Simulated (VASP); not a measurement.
These are PBE GGA, VASP's PBE PAW potentials (set 64) (plane waves; VASP) values and carry that method's errors.

VASP ran on this input, an ordered model cell of the zinc-blende alloy of GaP and InP. The X and L points of the zinc-blende cell fold onto Γ here, so band edges at Γ don't show that the alloy's gap is direct.

### POSCAR
```
Ga6In2P8
1
    0.0000000000     5.6164076320     5.6164076320
    5.6164076320     0.0000000000     5.6164076320
    5.6164076320     5.6164076320    -0.0000000000
Ga P In
6 8 2
Direct
  0.0000000000   1.0000000000   0.0000000000
  0.0000000000   1.0000000000   0.5000000000
  0.0000000000   0.5000000000   0.0000000000
  0.5000000000   1.0000000000   0.5000000000
  0.5000000000   0.5000000000   0.0000000000
  0.5000000000   0.5000000000   0.5000000000
  0.1104616431   0.1298461190   0.1298461190
  0.1298461190   0.1104616431   0.6298461190
  0.1298461190   0.6298461190   0.1104616431
  0.1298461190   0.6298461190   0.6298461190
  0.6298461190   0.1298461190   0.1298461190
  0.6298461190   0.1298461190   0.6104616431
  0.6298461190   0.6104616431   0.1298461190
  0.6104616431   0.6298461190   0.6298461190
  0.0000000000   0.5000000000   0.5000000000
  0.5000000000   1.0000000000   0.0000000000
```

File KPOINTS:
```
Regular mesh
0
gamma
  3 3 3
```

### INCAR
```
SYSTEM = Ga6In2P8
PREC = Accurate
ENCUT = 400
EDIFF = 1E-6
NELM = 100
ALGO = Normal
LREAL = Auto
LASPH = .TRUE.
ISMEAR = 0
SIGMA = 0.05
GGA = PE
LMAXMIX = 4
LWAVE = .FALSE.
LCHARG = .FALSE.
IBRION = 2
ISIF = 3
NSW = 60
EDIFFG = -0.02
```

POTCAR, in this order: Ga_d P In_d (PBE.64 set). Program: vasp_std.

Output of the run:

File OUTCAR:
```
 ion  position               nearest neighbor table
   1  0.000  0.000  0.000-   8 2.40   9 2.40  11 2.40   7 2.40
   2  0.000  0.000  0.500-   7 2.40  12 2.40  10 2.40   8 2.40
   3  0.000  0.500  0.000-   7 2.40  13 2.40  10 2.40   9 2.40
   4  0.500  0.000  0.500-   8 2.40  14 2.40  11 2.40  12 2.40
   5  0.500  0.500  0.000-  14 2.40   9 2.40  11 2.40  13 2.40
   6  0.500  0.500  0.500-  13 2.40  12 2.40  10 2.40  14 2.40
   7  0.110  0.130  0.130-   2 2.40   3 2.40   1 2.40  16 2.53
   8  0.130  0.110  0.630-   1 2.40   4 2.40   2 2.40  15 2.53
   9  0.130  0.630  0.110-   1 2.40   5 2.40   3 2.40  15 2.53
  10  0.130  0.630  0.630-   2 2.40   3 2.40   6 2.40  15 2.53
  11  0.630  0.130  0.130-   1 2.40   4 2.40   5 2.40  16 2.53
  12  0.630  0.130  0.610-   2 2.40   6 2.40   4 2.40  16 2.53
  13  0.630  0.610  0.130-   6 2.40   3 2.40   5 2.40  16 2.53
  14  0.610  0.630  0.630-   5 2.40   4 2.40   6 2.40  15 2.53
  15  0.000  0.500  0.500-   8 2.53   9 2.53  14 2.53  10 2.53
  16  0.500  0.000  0.000-   7 2.53  12 2.53  13 2.53  11 2.53
  LATTYP: Found a face centered cubic cell.
 ALAT       =    11.2328152640
 Subroutine PRICEL returns following result:
  LATTYP: Found a simple cubic cell.
 ALAT       =     5.6164076320
 Subroutine GETGRP returns: Found 24 space group operations
The static configuration has the point symmetry D_2d.
 The point group associated with its full space group is T_d .
The dynamic configuration has the point symmetry D_2d.
 Subroutine INISYM returns: Found 24 space group operations
 Subroutine IBZKPT returns following result:
 Found      4 irreducible k-points:

 Following reciprocal coordinates:
            Coordinates               Weight
  0.000000  0.000000  0.000000      1.000000
  0.333333  0.000000  0.000000      8.000000
  0.333333  0.333333  0.000000      6.000000
 -0.333333  0.333333  0.000000     12.000000
   k-points           NKPTS =      4   k-points in BZ     NKDIM =      4   number of bands    NBANDS=     86
   number of dos      NEDOS =    301   number of ions     NIONS =     16
   total plane-waves  NPLWV = 157464
   dimension x,y,z NGX =    54 NGY =   54 NGZ =   54
...
```

**OSZICAR**
```
       N       E                     dE             d eps       ncg     rms          rms(c)
DAV:   1     0.143911532482E+04    0.14391E+04   -0.53334E+04   756   0.198E+03
DAV:   2     0.235154916830E+03   -0.12040E+04   -0.11637E+04   712   0.592E+02
DAV:   3    -0.443097670807E+02   -0.27946E+03   -0.26408E+03   794   0.218E+02
DAV:   4    -0.717084353292E+02   -0.27399E+02   -0.26818E+02   848   0.649E+01
DAV:   5    -0.734800749244E+02   -0.17716E+01   -0.17546E+01  1016   0.169E+01    0.137E+01
DAV:   6    -0.712781406374E+02    0.22019E+01   -0.51482E+00   956   0.162E+01    0.772E+00
DAV:   7    -0.711193793092E+02    0.15876E+00   -0.23637E+00   960   0.473E+00    0.308E+00
DAV:   8    -0.711229563015E+02   -0.35770E-02   -0.41961E-01   916   0.459E+00    0.915E-01
DAV:   9    -0.711183015808E+02    0.46547E-02   -0.50846E-02   928   0.218E+00    0.507E-01
DAV:  10    -0.711207616210E+02   -0.24600E-02   -0.10265E-02   964   0.408E-01    0.333E-01
DAV:  11    -0.711212482917E+02   -0.48667E-03   -0.16621E-03   872   0.306E-01    0.120E-01
DAV:  12    -0.711211232608E+02    0.12503E-03   -0.54708E-04   858   0.168E-01    0.889E-02
DAV:  13    -0.711211426045E+02   -0.19344E-04   -0.11916E-04  1176   0.351E-02    0.768E-02
DAV:  14    -0.711211464504E+02   -0.38459E-05   -0.11832E-05   634   0.113E-02    0.414E-02
DAV:  15    -0.711211478669E+02   -0.14164E-05   -0.25522E-06   592   0.892E-03    0.496E-03
DAV:  16    -0.711211479654E+02   -0.98516E-07   -0.58357E-07   450   0.670E-03
   1 F= -.71121148E+02 E0= -.71121148E+02  d E =-.711211E+02
       N       E                     dE             d eps       ncg     rms          rms(c)
DAV:   1    -0.711218290513E+02   -0.68118E-03   -0.25137E-02   780   0.836E-01    0.157E-01
DAV:   2    -0.711217327618E+02    0.96289E-04   -0.30956E-03   908   0.340E-01    0.573E-02
DAV:   3    -0.711216611252E+02    0.71637E-04   -0.24775E-04   880   0.902E-02    0.264E-02
DAV:   4    -0.711216471357E+02    0.13990E-04   -0.44043E-05   906   0.310E-02    0.115E-02
DAV:   5    -0.711216425448E+02    0.45909E-05   -0.37699E-06   576   0.162E-02    0.259E-03
DAV:   6    -0.711216423163E+02    0.22845E-06   -0.14763E-06   466   0.842E-03
   2 F= -.71121642E+02 E0= -.71121642E+02  d E =-.494351E-03
```

File OUTCAR:
```
------------------------ aborting loop because EDIFF is reached ----------------------------------------
  FORCE on cell =-STRESS in cart. coord.  units (eV):
  Direction    XX          YY          ZZ          XY          YZ          ZX
  --------------------------------------------------------------------------------------
  Total       -0.0663273     -0.0663273     -0.0663273      0.0000000      0.0000000      0.0000000
  in kB       -0.2997429     -0.2997429     -0.2997429      0.0000000      0.0000000      0.0000000
  external PRESSURE =      -0.2997429 kB  Pullay stress =       0.0000000 kB
  volume of cell :      354.53
      direct lattice vectors                 reciprocal lattice vectors
    -0.000000000  5.617477348  5.617477348    -0.089007925  0.089007925  0.089007925
     5.617477348  0.000000000  5.617477348     0.089007925 -0.089007925  0.089007925
     5.617477348  5.617477348 -0.000000000     0.089007925  0.089007925 -0.089007925
 POSITION                                       TOTAL-FORCE (eV/Angst)
 -----------------------------------------------------------------------------------
     11.23495     11.23495     11.23495         0.000000      0.000000      0.000000
      8.42622      8.42622     11.23495         0.000000      0.000000      0.000000
      8.42622     11.23495      8.42622         0.000000      0.000000      0.000000
      8.42622      5.61748      8.42622         0.000000      0.000000      0.000000
      8.42622      8.42622      5.61748         0.000000      0.000000      0.000000
      5.61748      5.61748      5.61748         0.000000      0.000000      0.000000
      1.46006      1.34868      1.34868         0.007342     -0.007342     -0.007342
      4.15742      4.26880      1.34868        -0.007342      0.007342     -0.007342
      4.15742      1.34868      4.26880        -0.007342     -0.007342      0.007342
      7.07754      4.26880      4.26880         0.007342      0.007342      0.007342
      1.46006      4.26880      4.26880         0.007342      0.007342      0.007342
      4.15742      6.96616      4.26880        -0.007342     -0.007342      0.007342
      4.15742      4.26880      6.96616        -0.007342      0.007342     -0.007342
      7.07754      6.96616      6.96616         0.007342     -0.007342     -0.007342
      5.61748      8.42622      8.42622         0.000000      0.000000      0.000000
     11.23495      8.42622      8.42622         0.000000      0.000000      0.000000
 -----------------------------------------------------------------------------------
    total drift:                                0.000021      0.000021      0.000023
  FREE ENERGIE OF THE ION-ELECTRON SYSTEM (eV)
  ---------------------------------------------------
  free  energy   TOTEN  =       -71.1216423163 eV

  energy  without entropy=      -71.1216423163  energy(sigma->0) =      -71.12164232

 reached required accuracy - stopping structural energy minimisation
```
(Selected blocks of OUTCAR.)

File CONTCAR:
```
Ga6In2P8
   1.00000000000000
    -0.0000000000000000    5.6174773476275561    5.6174773476275561
     5.6174773476275561    0.0000000000000000    5.6174773476275561
     5.6174773476275561    5.6174773476275561   -0.0000000000000000
  Ga              P               In
     6     8     2
Direct
     1.0000000000000000    1.0000000000000000    1.0000000000000000
     1.0000000000000000    1.0000000000000000    0.5000000000000000
     1.0000000000000000    0.5000000000000000    1.0000000000000000
     0.5000000000000000    1.0000000000000000    0.5000000000000000
     0.5000000000000000    0.5000000000000000    1.0000000000000000
     0.5000000000000000    0.5000000000000000    0.5000000000000000
     0.1101290210151200    0.1299569930282939    0.1299569930282939
     0.1299569930282939    0.1101290210151200    0.6299569930282939
     0.1299569930282939    0.6299569930282939    0.1101290210151200
     0.1299569930282939    0.6299569930282939    0.6299569930282939
     0.6299569930282939    0.1299569930282939    0.1299569930282939
     0.6299569930282939    0.1299569930282939    0.6101290210151200
     0.6299569930282939    0.6101290210151200    0.1299569930282939
     0.6101290210151200    0.6299569930282939    0.6299569930282939
     1.0000000000000000    0.5000000000000000    0.5000000000000000
     0.5000000000000000    1.0000000000000000    1.0000000000000000
```

**OUTCAR**
```
 val. band max:        4.5007811001   @ k =   0.0000   0.0000   0.0000

 cond. band min:       5.5509334050   @ k =   0.0000   0.0000   0.0000


 Fermi energy:         4.7293047089

 k-point     1 :       0.0000    0.0000    0.0000
  band No.  band energies     occupation
      1     -10.1164      2.00000
      2     -10.1164      2.00000
      3     -10.1164      2.00000
      4     -10.1006      2.00000
      5     -10.0825      2.00000
      6     -10.0825      2.00000
      7     -10.0825      2.00000
      8     -10.0290      2.00000
      9     -10.0290      2.00000
     10     -10.0290      2.00000
     11     -10.0212      2.00000
     12     -10.0212      2.00000
     13     -10.0212      2.00000
     14     -10.0209      2.00000
     15     -10.0209      2.00000
     16      -9.9884      2.00000
     17      -9.9884      2.00000
     18      -9.9884      2.00000
     19      -9.9833      2.00000
     20      -9.9833      2.00000
     21      -9.9768      2.00000
     22      -9.9624      2.00000
     23      -9.9624      2.00000
     24      -9.9624      2.00000
     25      -9.9527      2.00000
     26      -9.9507      2.00000
     27      -9.9507      2.00000
     28      -9.9507      2.00000
     29      -9.9405      2.00000
     30      -9.9405      2.00000
     31      -9.5945      2.00000
     32      -9.5945      2.00000
     33      -9.5945      2.00000
     34      -9.5747      2.00000
     35      -9.5747      2.00000
     36      -9.5747      2.00000
     37      -9.4440      2.00000
     38      -9.4440      2.00000
     39      -9.4376      2.00000
     40      -9.4376      2.00000
     41      -7.5041      2.00000
     42      -5.6437      2.00000
     43      -5.6437      2.00000
     44      -5.6437      2.00000
     45      -5.5903      2.00000
     46      -4.8331      2.00000
     47      -4.8331      2.00000
     48      -4.8331      2.00000
     49      -2.0880      2.00000
     50      -2.0880      2.00000
     51      -1.7885      2.00000
...
```

Unless said otherwise, spin-orbit coupling is left out, though it shifts the bands of the heavy elements here.
